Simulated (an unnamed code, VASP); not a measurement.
## Si7N4O8 (silicon oxynitride glass): VASP beside the unnamed code

One calculation is typed for both programs; each brings its own data sets. How far apart do they land? Of the first pair: The structure shown is the start of the unnamed-code relaxation below; VASP solves that cell, so the two are compared at the walk's first step.

Program: the unnamed code. Level of theory: plane waves, with VASP 6.6.1 beside it; PBE. Results are calculated unless marked as measured.

### 1. Set-up

The cell holds 38 atoms: 14 Si, 16 O and 8 N. Its edges and angles: a = 7.826 Å, b = 7.826 Å, c = 7.826 Å, α = 90.0°, β = 90.0°, γ = 90.0°. As first built, before any earlier steps moved the atoms or strained the cell (in the runner's words): kind silicon oxynitride glass; units_of_the_quenched_model {'SiO2': 8, 'Si3N4': 2}; melt_K 3000; rate_K_ps 100; atoms 38.

Coordinates:

```
Si O N
1.0
     7.82611    0.00000    0.00000
     0.00000    7.82611    0.00000
     0.00000    0.00000    7.82611
Si O N
14 16 8
Direct
  0.62461 0.41723 0.02400
  0.75982 0.65766 0.26547
  0.82112 0.29021 0.44789
  0.29277 0.28330 0.19797
  0.66709 0.67425 0.84738
  0.09527 0.67117 0.83531
  0.43361 0.91903 0.35271
  0.15817 0.65051 0.22227
  0.95503 0.93818 0.76808
  0.38108 0.94018 0.76735
  0.87400 0.93624 0.37361
  0.17376 0.41288 0.54037
  0.51981 0.28655 0.69294
  0.93327 0.18512 0.07399
  0.80597 0.33681 0.03298
  0.15088 0.56460 0.67551
  0.67157 0.22038 0.57177
  0.45890 0.13348 0.82413
  0.89186 0.05794 0.91599
  0.67694 0.62343 0.07866
  0.46045 0.36556 0.11619
  0.34823 0.32489 0.59285
  0.91443 0.95114 0.56939
  0.00006 0.30310 0.55767
  0.66308 0.84660 0.32914
  0.14207 0.60602 0.01857
  0.13395 0.22478 0.07897
  0.37305 0.10369 0.27414
  0.32050 0.77488 0.25533
  0.52204 0.80913 0.85405
  0.87378 0.12993 0.28338
  0.75751 0.47983 0.37286
  0.59140 0.46623 0.80939
  0.19529 0.45309 0.32329
  0.87286 0.72662 0.81354
  0.41172 0.91872 0.55818
  0.96427 0.75831 0.27552
  0.16886 0.88517 0.81421
```

### 2. The unnamed code: relaxation, PBE

The unnamed code runs on its PAW soft_1 files.

The two programs are compared at the cell with which this relaxation starts, whose forces are those of its first step.

The input, input.yaml:

```yaml
crystal:
  lattice:
    - [7.8261122649, 0.0, 0.0]
    - [0.0, 7.8261122649, 0.0]
    - [0.0, 0.0, 7.8261122649]
  atoms:
    - { symbol: Si, position: [0.624614, 0.417228, 0.024] }
    - { symbol: Si, position: [0.759817, 0.657655, 0.265465] }
    - { symbol: Si, position: [0.821118, 0.290207, 0.447886] }
    - { symbol: Si, position: [0.292767, 0.2833, 0.19797] }
    - { symbol: Si, position: [0.667093, 0.674245, 0.847384] }
    - { symbol: Si, position: [0.09527, 0.671166, 0.835307] }
    - { symbol: Si, position: [0.433611, 0.919026, 0.352707] }
    - { symbol: Si, position: [0.158173, 0.65051, 0.222267] }
    - { symbol: Si, position: [0.955025, 0.938178, 0.768084] }
    - { symbol: Si, position: [0.381084, 0.940177, 0.767352] }
    - { symbol: Si, position: [0.874002, 0.936241, 0.373606] }
    - { symbol: Si, position: [0.173762, 0.412885, 0.540373] }
    - { symbol: Si, position: [0.519811, 0.286553, 0.692941] }
    - { symbol: Si, position: [0.933266, 0.185118, 0.073985] }
    - { symbol: O, position: [0.805968, 0.336806, 0.032984] }
    - { symbol: O, position: [0.150875, 0.564603, 0.675507] }
    - { symbol: O, position: [0.671573, 0.220377, 0.571767] }
    - { symbol: O, position: [0.458902, 0.133481, 0.824126] }
    - { symbol: O, position: [0.891864, 0.057936, 0.915986] }
    - { symbol: O, position: [0.676937, 0.623427, 0.078663] }
    - { symbol: O, position: [0.460448, 0.365564, 0.116194] }
    - { symbol: O, position: [0.348225, 0.324891, 0.592852] }
    - { symbol: O, position: [0.914431, 0.95114, 0.56939] }
    - { symbol: O, position: [6.0e-05, 0.303103, 0.557666] }
    - { symbol: O, position: [0.663083, 0.846602, 0.329141] }
    - { symbol: O, position: [0.142073, 0.606021, 0.018566] }
    - { symbol: O, position: [0.133946, 0.224778, 0.078967] }
    - { symbol: O, position: [0.373047, 0.103688, 0.274142] }
    - { symbol: O, position: [0.320499, 0.774881, 0.25533] }
    - { symbol: O, position: [0.522041, 0.80913, 0.854046] }
    - { symbol: "N", position: [0.873778, 0.129932, 0.283379] }
    - { symbol: "N", position: [0.75751, 0.47983, 0.372862] }
    - { symbol: "N", position: [0.591403, 0.466228, 0.809389] }
    - { symbol: "N", position: [0.195286, 0.453089, 0.323289] }
    - { symbol: "N", position: [0.872856, 0.726617, 0.81354] }
    - { symbol: "N", position: [0.41172, 0.918724, 0.558182] }
    - { symbol: "N", position: [0.964269, 0.758311, 0.275524] }
    - { symbol: "N", position: [0.168863, 0.885165, 0.814212] }
  symmetry: { detect: false }
kpoints:
  mp_grid: { grid: [2, 2, 2] }
scf:
  occupations: { method: fermi_dirac, width: 0.05 }
hamiltonian:
  xc: pbe
  pseudopotentials: { kind: paw, paw: { folder: soft_1 } }
output:
  forces: true
  stress: true
relax:
  f_tol: 0.04
  max_steps: 100
  escape_saddle: false
  cell: { stress_tol: 0.4, fix: [] }
```

Command:

```console
> dft run input.yaml --threads 4 --pin off --max-ram 16384MiB --backend cpu --events-out ev --progress --plain --runs-dir out
```

Numbers of over 12 decimals in the logs are rounded to 6 here.

Output:

```text
Engine: dft, aarch64-unknown-linux-gnu
Pseudopotentials: kind: paw
Pseudopotential: Si, paw, valence charge 4, recommended cutoff 420 eV (normal), soft_1/Si.paw
Pseudopotential: O, paw, valence charge 6, recommended cutoff 420 eV (normal), soft_1/O.paw
Pseudopotential: N, paw, valence charge 5, recommended cutoff 420 eV (normal), soft_1/N.paw
Functional definition: PBE
  parameter kappa = 0.804
  parameter beta = 0.066725
  exchange = pbe_x(kappa = kappa, mu = beta*pi^2/3)
  correlation = pbe_c(beta = beta)
Crystal: 38 atoms, lattice volume = 479.334 Å³
Basis set: ecut = 420 eV, 9435 PW (Γ), exchange–correlation on 108×108×108 points (8 copies of the dense FFT grid, shifted against one another)
Bands: 134, of which v1, the nominal top of the filled ones, is band 96 counted from 1 (95 counted from 0)
Symmetry: 1 space group operations
k-points: 8
Non-local potential: Si, projectors of the file, l = 0: 2, l = 1: 2, l = 2: 1
Non-local potential: O, projectors of the file, l = 0: 2, l = 1: 2, l = 2: 1
Non-local potential: N, projectors of the file, l = 0: 2, l = 1: 2, l = 2: 1
PAW form: soft (Blöchl's): semilocal exchange-correlation on the pseudo side does not see the compensation charge
PAW one-centre angular grid: Si, 110 points (default); XC on 64 Gauss nodes
PAW one-centre angular grid: O, 110 points (default); XC on 64 Gauss nodes
PAW one-centre angular grid: N, 110 points (default); XC on 64 Gauss nodes
Initial density: superposition of atomic densities (chi_scale 0.1, normalization cell, long waves kept (reshape's long-wave potential 0.43 eV rms))
Initial wavefunctions: pseudopotential atomic-orbital guess
Functional: x = pbe(κ = 0.804, μ = 0.219515), c = pbe(β = 0.066725)
SCF iter   1: F=—  HF=-21117.571917 eV  |F-HF|=—  |Δ(HF+E_count)|=         —  Δρ=1.41e-1  dr2=1.09e2  ethr=3.10e-3  ⟨swp⟩=6.1  Hψ=4948  notcnv=0  defer=153
preconditioner: auto → Resta (q_TF=auto, 2.342 Å⁻¹)  ε∞=3.0  [insulator: Δε(μ)=5.374 eV  Ē_g=16.521 eV  σ=0.050 eV  W_gap=1.00  n_scr=92 (ndim 8)  ℏωp=23.5 eV  f_vac=0.021  D(μ)=0.00/eV (n_scr^D=0)  ε∞_Penn≈3.0]
SCF iter   2: F=—  HF=-21085.990879 eV  |F-HF|=—  |Δ(HF+E_count)|=    3.16e1  Δρ=4.66e-2  dr2=7.02e0  ethr=3.10e-3  ⟨swp⟩=4.0  Hψ=2646  notcnv=0  defer=261
SCF iter   3: F=—  HF=-21084.809253 eV  |F-HF|=—  |Δ(HF+E_count)|=    1.18e0  Δρ=2.31e-2  dr2=2.05e0  ethr=3.10e-3  ⟨swp⟩=2.1  Hψ=1284  notcnv=0  defer=261
SCF iter   4: F=—  HF=-21084.604134 eV  |F-HF|=—  |Δ(HF+E_count)|=   2.05e-1  Δρ=7.56e-3  dr2=2.44e-1  ethr=1.07e-3  ⟨swp⟩=4.0  Hψ=1500  notcnv=0  defer=261
SCF iter   5: F=—  HF=-21084.563965 eV  |F-HF|=—  |Δ(HF+E_count)|=   4.02e-2  Δρ=1.95e-3  dr2=1.70e-2  ethr=1.27e-4  ⟨swp⟩=2.8  Hψ=1992  notcnv=0  defer=253
SCF iter   6: F=—  HF=-21084.581232 eV  |F-HF|=—  |Δ(HF+E_count)|=   1.73e-2  Δρ=6.96e-4  dr2=2.22e-3  ethr=8.85e-6  ⟨swp⟩=2.0  Hψ=1462  notcnv=0  defer=253
SCF iter   7: F=—  HF=-21084.582124 eV  |F-HF|=—  |Δ(HF+E_count)|=   8.92e-4  Δρ=3.69e-4  dr2=5.48e-4  ethr=1.16e-6  ⟨swp⟩=2.0  Hψ=1587  notcnv=0  defer=253
SCF iter   8: F=—  HF=-21084.582234 eV  |F-HF|=—  |Δ(HF+E_count)|=   1.10e-4  Δρ=8.15e-5  dr2=2.97e-5  ethr=2.85e-7  ⟨swp⟩=2.0  Hψ=1587  notcnv=0  defer=253
SCF iter   9: F=—  HF=-21084.583097 eV  |F-HF|=—  |Δ(HF+E_count)|=   8.63e-4  Δρ=2.93e-5  dr2=3.91e-6  ethr=1.55e-8  ⟨swp⟩=2.0  Hψ=1635  notcnv=0  defer=253
SCF iter  10: F=—  HF=-21084.583099 eV  |F-HF|=—  |Δ(HF+E_count)|=   2.58e-6  Δρ=1.38e-5  dr2=8.66e-7  ethr=2.04e-9  ⟨swp⟩=2.0  Hψ=1539  notcnv=0  defer=253
SCF iter  11: F=-21084.583100 eV  HF=-21084.583100 eV  |F-HF|=5.42e-8  |Δ(HF+E_count)|=   4.45e-7  Δρ=3.84e-6  dr2=7.81e-8  ethr=5.21e-11  ⟨swp⟩=3.0  Hψ=4051  notcnv=0
SCF 1 converged in 11 iterations: F = -21084.583100 eV  dr2 = 7.81e-8
  greatest PAW one-centre occupation: 0.867 electrons in one spin orbital (limit 2), on the O atom at site 14 (counted from 0), in its partial waves of l = 0
relax step   1: F+E_penalty+E_count = -21084.58309992 eV  Δ(F+E_penalty+E_count) = +0.000e0 eV  max|allowed force component| = 3.352e0 eV/Å  Δτ_max = 0.0000 Å  P = +3.358 GPa  Ω = 479.334 Å³  (11 SCF iters, dr2 threshold 1.00e-7 eV, accepted)
Crystal: 38 atoms, lattice volume = 483.856 Å³
Basis set: ecut = 420 eV, 9447 PW (Γ), exchange–correlation on 108×108×108 points (8 copies of the dense FFT grid, shifted against one another)
Initial density: handed on by an earlier stage of this run
Initial wavefunctions: those handed on with the density
iter 1 solved again at ethr=1.15e-4 eV; its pass at ethr=3.10e-3 eV (dr2=2.21e-1 eV) is discarded
SCF iter   1: F=—  HF=-21085.935019 eV  |F-HF|=—  |Δ(HF+E_count)|=         —  Δρ=7.74e-3  dr2=2.20e-1  ethr=1.15e-4  ⟨swp⟩=6.1  Hψ=6318  notcnv=0
[...]
Initial wavefunctions: pseudopotential atomic-orbital guess (no wavefunctions were taken with the density)
iter 1 solved again at ethr=8.38e-7 eV; its pass at ethr=3.10e-3 eV (dr2=1.61e-3 eV) is discarded
SCF iter   1: F=—  HF=-21087.230011 eV  |F-HF|=—  |Δ(HF+E_count)|=         —  Δρ=3.93e-4  dr2=8.39e-5  ethr=8.38e-7  ⟨swp⟩=5.8  Hψ=8728  notcnv=0
[...]
SCF converged after 5 iterations
Free energy (F): -21087.231148 eV
Harris-Foulkes:  -21087.231148 eV  (|F-HF|=6.50e-9)
Internal energy: -21087.231148 eV  (E = F + TS)
E sigma→0 (E₀):  -21087.231148 eV
Fermi energy:    6.832310 eV
--- Per-component energies (eV) ---
  E_band       = -568.254152
  E_kinetic    = 4422.809054
  E_local      = -10345.477240  (includes V_loc(G=0)·N_el)
  E_nonlocal   = 1413.513904
  E_hartree    = 3800.461537
  E_xc         = -2429.330244
  E_vxc        = -2757.434540  (∫ρ·V_xc dr)
  E_paw        = -10809.565202  (= ΣΔE_a)
  E_vpaw       = -902.610005  (= ΣTr[D̂ρ^β])
  E_aug_tail   = 0.020546  (compensation charges beyond the density's cutoff)
  E_ewald      = -7139.663503
  E_smearing   = -0.000000  (= −TS)
  E_closure    = 0.000000  (closes the sum)
  Σ components = -21087.231148   (vs F -21087.231148, Δ=0.00e0)
--- Forces (eV/Å), atoms counted from 1 ---
  atom   1  Si    -0.00177161     0.00319613     0.00190002
  atom   2  Si    -0.00685979    -0.01056528    -0.00616304
  atom   3  Si    -0.00408718    -0.00286802     0.00383934
  atom   4  Si    -0.00001597     0.01322870     0.00319116
  atom   5  Si     0.00283557    -0.00209148     0.00316623
  atom   6  Si    -0.00443066    -0.00382796     0.00310010
  atom   7  Si    -0.00251828    -0.00447221    -0.00468568
  atom   8  Si    -0.00038820    -0.00312533     0.01448565
  atom   9  Si     0.00119003     0.00218763    -0.00723210
  atom  10  Si     0.01196835     0.01983018     0.00509083
  atom  11  Si     0.01459688     0.00351354     0.00603194
  atom  12  Si     0.01019094    -0.01041529    -0.02507664
  atom  13  Si     0.00756799     0.00147885     0.00682817
  atom  14  Si    -0.00176919    -0.00122127     0.00056454
  atom  15  O      0.00871370    -0.01167708    -0.00268960
  atom  16  O     -0.00400549    -0.00124344     0.00890209
  atom  17  O     -0.00346623    -0.00282199     0.00132235
  atom  18  O      0.00033697    -0.01153660     0.00603113
  atom  19  O     -0.00846678     0.00426947    -0.00778787
  atom  20  O     -0.00312736     0.00245716     0.00413926
  atom  21  O     -0.00512287    -0.00422403    -0.00160298
  atom  22  O     -0.00839295     0.00726836    -0.00139389
  atom  23  O     -0.00539008     0.00330491     0.00415729
  atom  24  O     -0.00543607    -0.00661701    -0.00368419
[...]
atom  31  N      0.00588776     0.01019311    -0.00377944
  atom  32  N      0.00225388    -0.00268880     0.00326163
  atom  33  N     -0.00072404    -0.00215476    -0.00342030
  atom  34  N     -0.00122564    -0.00179187    -0.00182832
  atom  35  N     -0.00077197     0.00123360     0.00142968
  atom  36  N     -0.00863760     0.00344093    -0.00285306
  atom  37  N     -0.00315346     0.00387006    -0.00843084
  atom  38  N      0.00268351    -0.00123732    -0.00665913
  max |Σ_I F_I| component: 3.02e-5 eV/Å
--- Stress (GPa, compression-positive) ---
       -0.098376       0.022301      -0.081122
        0.022297       0.135718      -0.207100
       -0.081117      -0.207099       0.178404
  P = ⅓ Tr σ = 0.0719 GPa (0.719 kbar)
--- Relaxed structure (17 steps of the walk, 15 accepted, 1 SCFs on fresh bases) ---
  F+E_penalty+E_count = -21087.23114847 eV   max|allowed force component| = 2.508e-2 eV/Å   (the final SCF, on the basis selected at the relaxed cell)
  cell:  # Å, volume = 471.9036 Å³
    - [7.450141, -0.025801, -0.189722]
    - [-0.025801, 7.946863, -0.256001]
    - [-0.189722, -0.256001, 7.983848]
  atoms:
    - { symbol: Si, position: [0.639059, 0.424109, 0.052044] }
    - { symbol: Si, position: [0.761428, 0.665403, 0.268172] }
    - { symbol: Si, position: [0.795999, 0.311269, 0.423457] }
    - { symbol: Si, position: [0.305872, 0.282126, 0.211190] }
    - { symbol: Si, position: [0.673428, 0.654215, 0.841239] }
    - { symbol: Si, position: [0.110479, 0.672292, 0.845054] }
    - { symbol: Si, position: [0.421203, 0.931245, 0.359216] }
    - { symbol: Si, position: [0.169946, 0.652558, 0.227689] }
    - { symbol: Si, position: [0.955041, 0.921987, 0.784841] }
    - { symbol: Si, position: [0.378952, 0.933006, 0.742112] }
    - { symbol: Si, position: [0.880060, 0.945434, 0.396316] }
    - { symbol: Si, position: [0.178122, 0.432720, 0.538559] }
    - { symbol: Si, position: [0.514162, 0.280947, 0.699990] }
    - { symbol: Si, position: [0.927208, 0.162623, 0.093118] }
    - { symbol: O, position: [0.828008, 0.326661, 0.028805] }
    - { symbol: O, position: [0.208714, 0.574880, 0.692029] }
    - { symbol: O, position: [0.655183, 0.240354, 0.551111] }
    - { symbol: O, position: [0.478243, 0.116956, 0.809127] }
    - { symbol: O, position: [0.865772, 0.020751, 0.945061] }
    - { symbol: O, position: [0.684597, 0.644479, 0.064304] }
    - { symbol: O, position: [0.439494, 0.360413, 0.084369] }
    - { symbol: O, position: [0.321053, 0.293139, 0.593044] }
    - { symbol: O, position: [0.909089, 0.988916, 0.597158] }
    - { symbol: O, position: [-0.030935, 0.375390, 0.544819] }
    - { symbol: O, position: [0.663898, 0.848808, 0.352328] }
    - { symbol: O, position: [0.129567, 0.590291, 0.027841] }
    - { symbol: O, position: [0.141494, 0.193281, 0.095784] }
    - { symbol: O, position: [0.416250, 0.119653, 0.283757] }
    - { symbol: O, position: [0.335618, 0.788058, 0.218536] }
    - { symbol: O, position: [0.530949, 0.798337, 0.809989] }
    - { symbol: N, position: [0.865607, 0.130188, 0.296712] }
    - { symbol: N, position: [0.712009, 0.465895, 0.300712] }
    - { symbol: N, position: [0.595443, 0.451587, 0.827508] }
    - { symbol: N, position: [0.222594, 0.466014, 0.329982] }
    - { symbol: N, position: [0.884114, 0.712192, 0.790663] }
    - { symbol: N, position: [0.341084, 0.909787, 0.538143] }
    - { symbol: N, position: [0.972645, 0.758454, 0.304326] }
    - { symbol: N, position: [0.177622, 0.882392, 0.835926] }
```

Wall time 2.8 min (4 threads of Arm Neoverse V1, shared host); peak memory 1.7 GiB.

### 3. VASP: single point, PBE, start cell, pair 1

The same cell, functional, mesh and smearing now go to VASP, with its own data sets.

Lines of VASP's logs that name or quote its potential files are left out.

The input, INCAR:

```
SYSTEM = Si7N4O8
PREC = Accurate
ENCUT = 520
EDIFF = 1E-06
NELM = 120
ISMEAR = -1
SIGMA = 0.05
LREAL = Auto
ALGO = Normal
GGA = PE
NBANDS = 124
LORBIT = 11
LWAVE = .FALSE.
LCHARG = .FALSE.
ISIF = 2
LASPH = .TRUE.
GGA_COMPAT = .FALSE.
EFERMI = MIDGAP
KPAR = 4
```

The input, POSCAR:

```
Si7N4O8
1.0
    7.8261120000      0.0000000000      0.0000000000
    0.0000000000      7.8261120000      0.0000000000
    0.0000000000      0.0000000000      7.8261120000
Si O N
14 16 8
Direct
    0.6246139846      0.4172279926      0.0240000399
    0.7598170075      0.6576550399      0.2654650227
    0.8211180724      0.2902070658      0.4478860001
    0.2927669576      0.2833000601      0.1979699498
    0.6670930597      0.6742450146      0.8473839884
    0.0952700396      0.6711659634      0.8353069826
    0.4336109680      0.9190260758      0.3527070658
    0.1581730494      0.6505099850      0.2222669443
    0.9550250495      0.9381779867      0.7680840755
    0.3810839916      0.9401770637      0.7673520389
    0.8740020587      0.9362410096      0.3736059489
    0.1737620162      0.4128849677      0.5403730486
    0.5198109866      0.2865530164      0.6929410159
    0.9332659691      0.1851179743      0.0739850132
    0.8059680209      0.3368060667      0.0329839389
    0.1508750450      0.5646029599      0.6755070717
    0.6715730621      0.2203769892      0.5717670537
    0.4589020704      0.1334809673      0.8241260795
    0.8918640571      0.0579360479      0.9159859966
    0.6769370282      0.6234270606      0.0786629427
    0.4604480488      0.3655640246      0.1161939671
    0.3482250190      0.3248909548      0.5928519807
    0.9144310738      0.9511399786      0.5693900113
    0.0000600554      0.3031029967      0.5576660544
    0.6630830226      0.8466019909      0.3291409579
    0.1420729731      0.6060209718      0.0185660517
    0.1339459492      0.2247780252      0.0789670529
    0.3730470507      0.1036880126      0.2741420005
    0.3204989911      0.7748810648      0.2553299774
    0.5220409572      0.8091299997      0.8540460448
    0.8737780650      0.1299319509      0.2833790265
    0.7575099871      0.4798299590      0.3728620291
    0.5914029853      0.4662280581      0.8093890044
    0.1952859862      0.4530889668      0.3232890099
    0.8728560235      0.7266169970      0.8135399800
    0.4117200214      0.9187240101      0.5581820194
    0.9642689755      0.7583110234      0.2755240405
    0.1688630319      0.8851650730      0.8142120890
```

The input, KPOINTS:

```
Automatic mesh
0
Gamma
2 2 2
0 0 0
```

The projector-augmented-wave data sets are Si, O and N (PBE family, release 64).

Command:

```console
> mpirun -np 4 vasp_std
```

Output:

```text
[banner, memory and clock lines left out]
running    4 mpi-ranks, on    1 nodes
[...]
LDA part: xc-table for (Slater+PW92), standard interpolation
 POSCAR, INCAR and KPOINTS ok, starting setup
[...]
entering main loop
       N       E                     dE             d eps       ncg     rms          rms(c)
DAV:   1     0.117501400555E+04    0.11750E+04   -0.98453E+04  1984   0.143E+03
DAV:   2    -0.234946023625E+03   -0.14100E+04   -0.13680E+04  2428   0.326E+02
DAV:   3    -0.338139871204E+03   -0.10319E+03   -0.10251E+03  2392   0.934E+01
DAV:   4    -0.340059403884E+03   -0.19195E+01   -0.19118E+01  2408   0.134E+01
[...]
DAV:  15    -0.294294015016E+03   -0.10208E-04   -0.28790E-05  2320   0.175E-02    0.941E-03
DAV:  16    -0.294294016684E+03   -0.16689E-05   -0.36390E-06  2184   0.844E-03    0.354E-03
DAV:  17    -0.294294016924E+03   -0.23967E-06   -0.15586E-06  1512   0.473E-03
   1 F= -.29429402E+03 E0= -.29429402E+03  d E =-.589668E-10
```

Parts of OUTCAR (step 3):

```text
  Total       -4.0769744     13.6990365     20.1495425     -2.6447798     -7.5500961     -0.3641353
  in kB      -13.6273180     45.7891339     67.3499992     -8.8401965    -25.2362538     -1.2171250
  external PRESSURE =      33.1706050 kB  Pullay stress =       0.0000000 kB

 POSITION                                       TOTAL-FORCE (eV/Angst)
 -----------------------------------------------------------------------------------
      4.88830      3.26527      0.18783         0.420857      1.155881     -1.648859
      5.94641      5.14688      2.07756         1.797077     -1.181058      2.482059
      6.42616      2.27119      3.50521         0.198030      1.988992     -1.670494
      2.29123      2.21714      1.54933        -0.653606     -0.430623      1.769085
      5.22074      5.27672      6.63172         1.246810     -1.534650     -0.288556
      0.74559      5.25262      6.53721        -1.452005      2.560443     -0.640969
      3.39349      7.19240      2.76033        -0.716729      0.261912      3.135377
      1.23788      5.09096      1.73949        -0.625886      0.101830      0.943587
      7.47413      7.34229      6.01111         1.617553     -2.614097      0.591132
      2.98241      7.35793      6.00538         0.145642      0.363615     -3.332993
      6.84004      7.32713      2.92388        -0.022151     -0.858183     -2.009586
      1.35988      3.23128      4.22902        -0.461087      0.148635     -1.139688
      4.06810      2.24260      5.42303         0.316610      0.158685      0.961239
      7.30384      1.44875      0.57901        -0.203609     -1.010054      1.637300
[...]
-----------------------------------------------------------------------------------
    total drift:                               -0.003715     -0.003592     -0.001618

  FREE ENERGIE OF THE ION-ELECTRON SYSTEM (eV)
  ---------------------------------------------------
  free  energy   TOTEN  =      -294.2940169241 eV

  energy  without entropy=     -294.2940169241  energy(sigma->0) =     -294.29401692

[... 3 further parts left out ...]
[key lines of the parts left out:]
E-fermi :   5.6950
```

The run ends at a pressure of 3.32 GPa, with forces up to 3.4 eV/Å.

[end of part 1 of 2]

[Lines on the potential files, build, host, timing and source positions are cut from VASP's logs without a mark.]

[Logs are printed without paths, hosts, clocks, repeated set-up lines and the standing remarks that a program may print on its own settings, such as how far it seeks lower states.]

[Hosts, paths, dates, database ids (printed as entryN), source tags and the programs' standing remarks are cut or masked in the printed files.]

[VASP runs that did not converge can be left out without a line of their own.]
